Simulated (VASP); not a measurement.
Given:

```
CELL_PARAMETERS angstrom
      0.00000     2.87431     2.87431
      2.87431     0.00000     2.87431
      2.87431     2.87431     0.00000
ATOMIC_POSITIONS crystal
  Ge 0.00000 0.00000 0.00000
  Ge 0.24565 0.25435 0.25435
```

All values below come from PBE GGA, VASP's PBE PAW potentials (set 64) (plane waves; VASP). Settings: 480 eV cut-off, 10×10×10 Γ-centred mesh, first-order Methfessel-Paxton smearing of 0.10 eV, potentials Ge_d.

### Question
Estimate the energy per atom (σ→0), largest force, band gap (on the k-mesh) with the smallest direct gap where there is one.

### Answer

```json
{
 "band gap (on the k-mesh)": "none (metal, semimetal or under 0.01 eV)",
 "energy per atom (σ→0)": "-4.515 eV/atom",
 "largest_force": "0.00990 Ry/bohr"
}
```

The absolute energy has meaning only against runs of the same code, potentials and settings.

The compound is Ge in the diamond structure. This cell was strained or had an atom moved on purpose.
